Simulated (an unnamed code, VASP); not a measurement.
# SiTe2 in two plane-wave programs

Wanted: the spread between two codes on one cell, functional and k mesh. The cell is taken from a series of runs on this material, whose earlier steps may have relaxed, scaled, displaced or heated it; both programs get it as it stands.

Calculated with the unnamed code; plane waves, with VASP 6.6.1 beside it; PBE.

## 1. The starting structure

The cell holds 3 atoms: 1 Si and 2 Te. Cell: a = 3.578 Å, b = 3.605 Å, c = 31.000 Å, α = 90.0°, β = 90.0°, γ = 119.8°. Vacuum lies along c.

## 2. The unnamed code: zone-centre phonons, PBE

The unnamed code runs on its PAW soft_1 files.

Second derivatives magnify differences that forces hide, and they need a tight electronic threshold.

Contents of input.yaml:

```yaml
crystal:
  lattice:
    - [3.57804124, 0.0, 0.0]
    - [-1.78902062, 3.1296613557, 0.0]
    - [0.0, 0.0, 31.0]
  atoms:
    - { symbol: Si, position: [0.334925872, 0.6698517441, 0.3225806452] }
    - { symbol: Te, position: [0.6658703973, 0.3317407946, 0.38379007] }
    - { symbol: Te, position: [0.6658703973, 0.3317407946, 0.2613712204] }
  periodic: [true, true, false]
kpoints:
  mp_grid: { grid: [15, 15, 1] }
hamiltonian:
  xc: pbe
  pseudopotentials: { kind: paw, paw: { folder: soft_1 } }
scf:
  occupations: { method: methfessel_paxton, width: 0.2 }
output:
  eigenvalues: true
phonons:
  method: dfpt
```

Run with:

```bash
$ dft run input.yaml --threads 4 --pin off --max-ram 16384MiB --backend cpu --events-out ev --progress --plain --runs-dir out
```

Numbers of over 12 decimals in the logs are rounded to 6 here.

Output:

```text
Warning: crystal.symmetry: narrowed to the stabiliser of the run's FFT grids — unitary ops 4 → 2. A phonons.method: dfpt run fills in the rows of the dynamical matrix that it does not solve by its symmetry operations, which is exact only for operations that map its FFT grids onto themselves: filled in by any other, the frequencies could depend on the order in which like atoms are typed, or, by more than the grids' own error, on where the crystal sits among the grids' points. Excluded: 2 operations. The run can therefore solve more perturbations, solve them on more k-points, or both, and cost more. [rest of the remark cut]
Engine: dft, aarch64-unknown-linux-gnu
Pseudopotentials: kind: paw
Pseudopotential: Si, paw, valence charge 4, recommended cutoff 420 eV (normal), soft_1/Si.paw
Pseudopotential: Te, paw, valence charge 16, recommended cutoff 420 eV (normal), soft_1/Te.paw
Functional definition: PBE
  parameter kappa = 0.804
  parameter beta = 0.066725
  exchange = pbe_x(kappa = kappa, mu = beta*pi^2/3)
  correlation = pbe_c(beta = beta)
Crystal: 3 atoms, lattice volume = 347.140 Å³
Basis set: ecut = 420 eV, 6673 PW (Γ), exchange–correlation on 60×60×432 points (8 copies of the dense FFT grid, shifted against one another)
Bands: 22, of which v1, the nominal top of the filled ones, is band 18 counted from 1 (17 counted from 0)
Symmetry: 4 space group operations
k-points: 64 of 225 (irreducible under 2 space group operations, time reversal used)
Non-local potential: Si, projectors of the file, l = 0: 2, l = 1: 2, l = 2: 1
Non-local potential: Te, projectors of the file, l = 0: 2, l = 1: 2, l = 2: 2, l = 3: 1
PAW form: soft (Blöchl's): semilocal exchange-correlation on the pseudo side does not see the compensation charge
PAW one-centre angular grid: Si, 110 points (default); XC on 64 Gauss nodes
PAW one-centre angular grid: Te, 590 points (default); XC on 64 Gauss nodes
Initial density: superposition of atomic densities (neutral atoms: chi_scale 0, normalization atom)
Initial wavefunctions: pseudopotential atomic-orbital guess
Functional: x = pbe(κ = 0.804, μ = 0.219515), c = pbe(β = 0.066725)
iter 1 solved again at ethr=1.55e-3 eV; its pass at ethr=3.10e-3 eV (dr2=5.59e-1 eV) is discarded
SCF iter   1: F=—  HF=-14595.125791 eV  |F-HF|=—  |Δ(HF+E_count)|=         —  Δρ=8.41e-3  dr2=5.82e-1  ethr=1.55e-3  ⟨swp⟩=1.5  Hψ=13000  notcnv=0
preconditioner: auto → LDOS  [metal: Δε(μ)=0.057 eV  Ē_g=7.933 eV  σ=0.200 eV  W_gap=0.24  n_scr=18 (ndim 8)  ℏωp=8.0 eV  f_vac=0.732  D(μ)=1.47/eV (n_scr^D=8)  β→1.0]
SCF iter   2: F=—  HF=-14595.074465 eV  |F-HF|=—  |Δ(HF+E_count)|=   5.13e-2  S|Δr|=    0.00e0  Δρ=3.60e-3  dr2=2.60e-1  ethr=1.55e-3  ⟨swp⟩=4.3  Hψ=3462  notcnv=0  defer=4
SCF iter   3: F=—  HF=-14595.035606 eV  |F-HF|=—  |Δ(HF+E_count)|=   3.89e-2  S|Δr|=    0.00e0  Δρ=1.28e-3  dr2=1.49e-2  ethr=7.23e-4  ⟨swp⟩=3.5  Hψ=3311  notcnv=0  defer=7
SCF iter   4: F=—  HF=-14595.032980 eV  |F-HF|=—  |Δ(HF+E_count)|=   2.63e-3  S|Δr|=    0.00e0  Δρ=1.81e-4  dr2=1.47e-4  ethr=4.14e-5  ⟨swp⟩=3.9  Hψ=3097  notcnv=0  defer=7
SCF iter   5: F=—  HF=-14595.033060 eV  |F-HF|=—  |Δ(HF+E_count)|=   8.05e-5  S|Δr|=    0.00e0  Δρ=3.94e-5  dr2=3.76e-6  ethr=4.08e-7  ⟨swp⟩=3.7  Hψ=3117  notcnv=0  defer=7
SCF iter   6: F=—  HF=-14595.033063 eV  |F-HF|=—  |Δ(HF+E_count)|=   2.45e-6  S|Δr|=    0.00e0  Δρ=6.17e-6  dr2=1.65e-7  ethr=1.05e-8  ⟨swp⟩=4.0  Hψ=3521  notcnv=0  defer=7
SCF iter   7: F=—  HF=-14595.033063 eV  |F-HF|=—  |Δ(HF+E_count)|=   1.83e-7  S|Δr|=    0.00e0  Δρ=1.29e-6  dr2=4.81e-9  ethr=4.59e-10  ⟨swp⟩=3.0  Hψ=2900  notcnv=0  defer=7
SCF iter   8: F=—  HF=-14595.033063 eV  |F-HF|=—  |Δ(HF+E_count)|=   1.77e-8  S|Δr|=    0.00e0  Δρ=2.93e-7  dr2=2.29e-10  ethr=1.34e-11  ⟨swp⟩=3.3  Hψ=3234  notcnv=0  defer=7
SCF iter   9: F=—  HF=-14595.033063 eV  |F-HF|=—  |Δ(HF+E_count)|=   1.61e-9  S|Δr|=    0.00e0  Δρ=6.87e-8  dr2=1.35e-11  ethr=1.00e-12  ⟨swp⟩=3.1  Hψ=3042  notcnv=0  defer=7
SCF iter  10: F=-14595.033063 eV  HF=-14595.033063 eV  |F-HF|=5.09e-11  |Δ(HF+E_count)|=  7.97e-10  S|Δr|=    0.00e0  Δρ=2.62e-8  dr2=2.53e-12  ethr=1.00e-12  ⟨swp⟩=15.7  Hψ=11648  notcnv=0
SCF 1 converged in 10 iterations: F = -14595.033063 eV  dr2 = 2.53e-12
  greatest PAW one-centre occupation: 0.998 electrons in one spin orbital (limit 2), on the Te atom at site 1 (counted from 0), in its partial waves of l = 2
DFPT response loops at Γ: preconditioner auto → none (partly filled bands, converged f_vac=0.736); β = 0.50; Broyden in place of MSR1
SCF converged after 10 iterations
Stability not checked: this state was not tested for a lower state beside it, because cold or Methfessel-Paxton smearing, or corrected tetrahedra, fill the levels in a way that the test cannot read (fill_not_monotonic; see scf.lower_state_search)
Free energy (F): -14595.033063 eV
Harris-Foulkes:  -14595.033063 eV  (|F-HF|=5.09e-11)
Internal energy: -14595.033471 eV  (E = F + TS)
E sigma→0 (E₀):  -14595.033165 eV
Entropy (-TS):   0.000408 eV (0.136 meV/atom)
Fermi energy:    -4.896612 eV
Step filling:    the computed levels leave a gap of 0.0075 eV = 0.0 smearing widths at the electron count; against every level under it full and every level over it empty, smearing changes F+E_penalty+E_count by -0.820 meV and its σ→0 estimate by -0.922 meV
--- Per-component energies (eV) ---
  E_band       = -991.962315
  E_kinetic    = 382.522245
  E_local      = -62030.867780  (includes V_loc(G=0)·N_el)
  E_nonlocal   = 152.363743
  E_hartree    = 30771.737518
  E_xc         = -300.760551
  E_vxc        = -250.603685  (∫ρ·V_xc dr)
  E_paw        = -9850.973915  (= ΣΔE_a)
  E_vpaw       = -788.852108  (= ΣTr[D̂ρ^β])
  E_aug_tail   = 0.000217  (compensation charges beyond the density's cutoff)
  E_ewald      = 26280.945051
  E_smearing   = 0.000408  (= −TS)
  E_closure    = -0.000000  (closes the sum)
  Σ components = -14595.033063   (vs F -14595.033063, Δ=0.00e0)
--- Band table (eV; the first three rows and the last of 64) ---
  k-point 0: bands = [... 14 lower, -4.4778, -4.3436, -3.6752, -3.2930, -3.1944, -1.4001 (-1.4001°), -1.3695, -0.8612]
  k-point 1: bands = [... 14 lower, -5.2164, -4.5046, -3.8084, -3.3386, -3.2999, -1.5738 (-1.5738°), -1.2199, -0.7147]
  k-point 2: bands = [... 14 lower, -6.4054, -4.8868, -4.8816, -3.5733, -3.1850, -1.9478, -0.9133, -0.4734]
  k-point 63: bands = [... 14 lower, -8.8060, -8.3253, -6.6776, -5.7877, -4.7768, -2.6655, -0.8273, -0.6814]
  ° read free of the cell's end (the report's vacuum.weakly_bound_levels)
--- Phonons (Γ-DFPT): 9 representative perturbations + reference, on 64 of 225 k-points (Σ response iterations 34) ---
  ASR residual: 3.169e-5 → 0.000e0 eV/Å²; symmetrization residual: 9.552e-6 eV/Å²
  The last average, over the group as it would stand without the narrowing to the FFT grids, took up to 4.826e-6 eV/Å² of the zone centre's force constants
  ASR residual per site (eV/Å²): 3.17e-5 2.77e-5 2.69e-5
  Γ frequencies (cm⁻¹): 0.00 0.00 0.00 48.97 50.41 115.10 146.52 149.77 151.28
  non-analytic LO–TO correction: not included (Born effective charges unavailable; polar crystals: no LO–TO splitting at Γ)
```

Wall time 1.9 min (4 threads of Arm Neoverse V2, shared host); peak memory 1.9 GiB.

The column dr2 measures how far the density is from self-consistency, as an energy; F and HF (Harris–Foulkes) agree once it is small.

[end of part 1 of 2]

[Lines on the potential files, build, host, timing and source positions are cut from VASP's logs without a mark.]

[Logs are printed without paths, hosts, clocks, repeated set-up lines and the standing remarks that a program may print on its own settings, such as how far it seeks lower states.]

[Hosts, paths, dates, database ids (printed as entryN), source tags and the programs' standing remarks are cut or masked in the printed files.]

[VASP runs that did not converge can be left out without a line of their own.]
